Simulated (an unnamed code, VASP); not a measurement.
**PN in two plane-wave programs**

Aim: how closely do two programs agree when they are given the same cell, functional and k mesh? The cell is generated by rule, not measured, and may not be a known phase. The cell is taken from a series of runs on this material, whose earlier steps may have relaxed, scaled, displaced or heated it; both programs get it as it stands.

Main program and level: unnamed code; plane waves, with VASP 6.6.1 beside it; PBEsol.

The structure was built from a prototype and need not be the compound's stable phase.

### Step 1. Starting point

It takes space group P4/nmm (No. 129, tetragonal). Conventional cell: a = 3.388 Å, b = 3.388 Å, c = 3.778 Å, α = 90.00°, β = 90.00°, γ = 90.00°. Nearest to P lie 4 N at 1.86 Å. Nearest to N lie 4 P at 1.86 Å. Farther neighbours and most contacts between anions are not listed.

### Step 2. The unnamed code: zone-centre phonons, PBEsol

The unnamed code runs on its default PAW (the set named soft_2) files.

Second derivatives magnify differences that forces hide, and they need a tight electronic threshold.

Input file input.yaml:

```yaml
crystal:
  lattice:
    - [3.3878945927, 0.0, 0.0]
    - [0.0, 3.3888053291, 0.0]
    - [0.0, 0.0, 3.7782210968]
  atoms:
    - { symbol: P, position: [0.5, 0.5, 0.296177102] }
    - { symbol: P, position: [0.0, 0.0, 0.703822898] }
    - { symbol: "N", position: [0.0, 0.5, 0.5000644204] }
    - { symbol: "N", position: [0.5, 0.0, 0.4999355796] }
kpoints:
  mp_grid: { grid: [12, 12, 12] }
hamiltonian:
  xc: pbesol
scf:
  occupations: { method: gaussian, width: 0.02 }
output:
  eigenvalues: true
phonons:
  method: dfpt
```

Run with:

```console
dft run input.yaml --threads 4 --pin off --max-ram 7168MiB --backend cpu --events-out ev --progress --plain --runs-dir out
```

Numbers of over 12 decimals in the logs are rounded to 6 here.

Log:

```text
zone centre: on kpoints.mp_grid the ground state, and the responses unless they are solved on pairs of k-points, stand on 343 of the mesh's 1728 k-points, reduced under 4 symmetry operations, with k and −k counted as one. Each operation leaves every solved displacement unchanged or reverses it
Engine: dft, aarch64-unknown-linux-gnu
Pseudopotentials: kind: paw
Pseudopotential: P, paw, valence charge 5, recommended cutoff 420 eV (normal), P.paw
Pseudopotential: N, paw, valence charge 5, recommended cutoff 420 eV (normal), N.paw
Functional definition: PBEsol
  exchange = pbesol_x
  correlation = pbesol_c
Crystal: 4 atoms, lattice volume = 43.377 Å³
Basis set: ecut = 420 eV, 825 PW (Γ), exchange–correlation on 48×48×54 points (8 copies of the dense FFT grid, shifted against one another)
Bands: 14, of which v1, the nominal top of the filled ones, is band 10 counted from 1 (9 counted from 0)
Symmetry: 8 space group operations
k-points: 343 of 1728 (irreducible under 4 space group operations, time reversal used)
Non-local potential: P, projectors of the file, l = 0: 2, l = 1: 2, l = 2: 2
Non-local potential: N, projectors of the file, l = 0: 2, l = 1: 2, l = 2: 1
PAW form: soft (Blöchl's): semilocal exchange-correlation on the pseudo side does not see the compensation charge
PAW frozen core: P, regenerated for the run's functional, and the local potential with it (the file was generated under x = pbe(κ = 0.804, μ = 0.219515), c = pbe(β = 0.066725))
PAW frozen core: N, regenerated for the run's functional, and the local potential with it (the file was generated under x = pbe(κ = 0.804, μ = 0.219515), c = pbe(β = 0.066725))
PAW one-centre angular grid: P, 110 points (default); XC on 64 Gauss nodes
PAW one-centre angular grid: N, 110 points (default); XC on 64 Gauss nodes
Initial density: superposition of atomic densities (neutral atoms: chi_scale 0, normalization atom), corrected by the library's trained network
Initial wavefunctions: pseudopotential atomic-orbital guess
Functional: x = pbesol(κ = 0.804, μ = 0.123457), c = pbesol(β = 0.046)
SCF iter   1: F=—  HF=-2236.420901 eV  |F-HF|=—  |Δ(HF+E_count)|=         —  Δρ=1.32e-2  dr2=5.99e-2  ethr=1.77e-3  ⟨swp⟩=6.4  Hψ=32193  notcnv=0
preconditioner: auto → none  [insulator: Δε(μ)=0.039 eV  Ē_g=12.620 eV  σ=0.020 eV  W_gap=0.83  n_scr=6 (ndim 8)  ℏωp=25.2 eV  f_vac=0.000  D(μ)=0.14/eV (n_scr^D=0)  ε∞_Penn≈5.0]
SCF iter   2: F=—  HF=-2236.401877 eV  |F-HF|=—  |Δ(HF+E_count)|=   1.90e-2  Δρ=3.60e-3  dr2=3.19e-3  ethr=2.99e-4  ⟨swp⟩=3.0  Hψ=11479  notcnv=0
SCF iter   3: F=—  HF=-2236.401252 eV  |F-HF|=—  |Δ(HF+E_count)|=   6.25e-4  Δρ=1.08e-3  dr2=2.10e-4  ethr=1.59e-5  ⟨swp⟩=2.9  Hψ=9335  notcnv=0
SCF iter   4: F=—  HF=-2236.401280 eV  |F-HF|=—  |Δ(HF+E_count)|=   2.81e-5  Δρ=1.66e-4  dr2=3.51e-6  ethr=1.05e-6  ⟨swp⟩=2.7  Hψ=7641  notcnv=0
SCF iter   5: F=—  HF=-2236.401281 eV  |F-HF|=—  |Δ(HF+E_count)|=   1.19e-6  Δρ=2.01e-5  dr2=1.16e-7  ethr=1.75e-8  ⟨swp⟩=2.7  Hψ=7175  notcnv=0
SCF iter   6: F=—  HF=-2236.401282 eV  |F-HF|=—  |Δ(HF+E_count)|=   6.83e-7  Δρ=2.14e-6  dr2=7.58e-10  ethr=5.79e-10  ⟨swp⟩=2.2  Hψ=7442  notcnv=0
SCF iter   7: F=—  HF=-2236.401282 eV  |F-HF|=—  |Δ(HF+E_count)|=  2.56e-10  Δρ=2.75e-7  dr2=1.08e-11  ethr=3.79e-12  ⟨swp⟩=2.1  Hψ=8027  notcnv=0
SCF iter   8: F=-2236.401282 eV  HF=-2236.401282 eV  |F-HF|=4.55e-13  |Δ(HF+E_count)|=  9.09e-12  Δρ=1.73e-8  dr2=6.63e-14  ethr=1.00e-12  ⟨swp⟩=5.9  Hψ=22316  notcnv=0
SCF 1 converged in 8 iterations: F = -2236.401282 eV  dr2 = 6.63e-14
  greatest PAW one-centre occupation: 0.798 electrons in one spin orbital (limit 2), on the N atom at site 3 (counted from 0), in its partial waves of l = 0
DFPT response loops at Γ: preconditioner auto → Kerker (q_TF=auto, 2.398 Å⁻¹) (partly filled bands, converged f_vac=0.000); β = 1.00, the filter's whole step (`scf.mixing.beta` (0.50) is not read by the response loops under this deck's `scf.mixing.preconditioner`; to damp them name `kerker` or `kerker_dos`, under which they read `scf.mixing.beta`, and type it under 1.00, their step now; both keys bind the ground state too); Broyden in place of MSR1
SCF converged after 8 iterations
Free energy (F): -2236.401282 eV
Harris-Foulkes:  -2236.401282 eV  (|F-HF|=4.55e-13)
Internal energy: -2236.401282 eV  (E = F + TS)
E sigma→0 (E₀):  -2236.401282 eV
Entropy (-TS):   -0.000000 eV (-0.000 meV/atom)
Fermi energy:    10.102444 eV
--- Per-component energies (eV) ---
  E_band       = 37.077766
  E_kinetic    = 411.454010
  E_local      = -604.916494  (includes V_loc(G=0)·N_el)
  E_nonlocal   = 157.150437
  E_hartree    = 201.715485
  E_xc         = -243.530664
  E_vxc        = -276.851153  (∫ρ·V_xc dr)
  E_paw        = -1352.618247  (= ΣΔE_a)
  E_vpaw       = -53.190200  (= ΣTr[D̂ρ^β])
  E_aug_tail   = 0.000195  (compensation charges beyond the density's cutoff)
  E_ewald      = -805.804393
  E_core_change = 0.148390  (= ΣΔE_core)
  E_smearing   = -0.000000  (= −TS)
  E_closure    = 0.000000  (closes the sum)
  Σ components = -2236.401282   (vs F -2236.401282, Δ=0.00e0)
--- Band table (eV; the first three rows and the last of 343) ---
  k-point 0: bands = [... 6 lower, 6.6948, 6.6965, 7.4321, 7.5190, 13.0929, 13.7275, 15.4985, 15.4988]
  k-point 1: bands = [... 6 lower, 6.6892, 6.6908, 7.3914, 7.5969, 12.8053, 13.8484, 14.8527, 14.8540]
  k-point 2: bands = [... 6 lower, 6.6729, 6.6743, 7.2823, 7.8200, 12.2192, 14.0017, 14.0972, 14.0987]
  k-point 342: bands = [... 6 lower, 5.7621, 5.7621, 8.9922, 8.9922, 16.1859, 16.1859, 17.2068, 17.2068]
--- Phonons (Γ-DFPT): 6 representative perturbations + reference, on 343 of 1728 k-points (Σ response iterations 18) ---
  k mesh reduced under 4 symmetry operations, with k and −k counted as one. Each operation leaves every solved displacement unchanged or reverses it
  ASR residual: 3.318e-6 → 0.000e0 eV/Å²; symmetrization residual: 2.468e-6 eV/Å²
  ASR residual per site (eV/Å²): 2.03e-6 2.03e-6 3.32e-6 3.32e-6
  Γ frequencies (cm⁻¹): 0.00 0.00 0.00 331.38 331.61 350.31 351.08 425.87 552.21 613.94 737.44 737.52
  non-analytic LO–TO correction: not included (Born effective charges unavailable; polar crystals: no LO–TO splitting at Γ)
```

The job ended after 30 s (4 threads of Arm Neoverse V1, shared host; peak memory 0.93 GiB).

(Part 1 of 3 ends here.)

[Lines on the potential files, build, host, timing and source positions are cut from VASP's logs without a mark.]

[Logs are printed without paths, hosts, clocks, repeated set-up lines and the standing remarks that a program may print on its own settings, such as how far it seeks lower states.]

[Hosts, paths, dates, database ids (printed as entryN), source tags and the programs' standing remarks are cut or masked in the printed files.]

[VASP runs that did not converge can be left out without a line of their own.]
